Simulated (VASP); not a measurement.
An input for the unnamed code (written as the equivalent of a VASP run, and not itself run):

Unnamed-code input:
```yaml
crystal:
  lattice:
    - [2.8933690, 0.0000000, 0.0000000]
    - [0.0000000, 2.8933690, 0.0000000]
    - [0.0000000, 0.0000000, 2.8933690]
  atoms:
    - { symbol: Mn, position: [0.0000000, 0.0000000, 0.0000000] }
    - { symbol: As, position: [0.5000000, 0.5000000, 0.5000000] }
kpoints:
  mp_grid: { grid: [14, 14, 14] }
hamiltonian:
  xc: pbesol
  pseudopotentials: { kind: paw }
scf:
  occupations: { method: tetrahedron }
  max_iter: 100
output: { forces: true, stress: true, eigenvalues: true }
```

Translate this input to VASP (INCAR, KPOINTS, POSCAR, choice of POTCAR).

One answer among several that fit: 
INCAR:
```
! general
SYSTEM   =  MnAs
PREC     =  Accurate
ENCUT    =  400
LREAL    =  .FALSE.
LASPH    =  .TRUE.

! electronic loop
EDIFF    =  1E-7
NELM     =  100
ALGO     =  Normal
LMAXMIX  =  4

! smearing
ISMEAR   =  -5

! functional
GGA      =  PS

! ions
ISIF     =  2

! output
LWAVE    =  .FALSE.
LCHARG   =  .TRUE.
LORBIT   =  11
NEDOS    =  601
```

**KPOINTS**
```
Automatic mesh
0
Gamma
14 14 14
0 0 0
```

File POSCAR:
```
MnAs
1
    2.8933690476     0.0000000000    -0.0000000000
    0.0000000000     2.8933690476     0.0000000000
   -0.0000000000     0.0000000000     2.8933690476
Mn As
1 1
Direct
  0.0000000000   0.0000000000   0.0000000000
  0.5000000000   0.5000000000   0.5000000000
```

POTCAR, in this order: Mn_pv As (PBE.64 set). Program: vasp_std.

The two are equivalent in intent, not identical: each code has its own PAW files, so the cut-off isn't converted (ENCUT is set for VASP's; basis.ecutwfc is left out, and the unnamed code then takes the one that its files recommend); the unnamed code stops its SCF on the density residual and VASP on the energy change (EDIFF).

The structure was generated: MnAs was put into the CsCl type type (Pm-3m), which need not be its known phase. It was relaxed first, which changed the volume by -36 %.
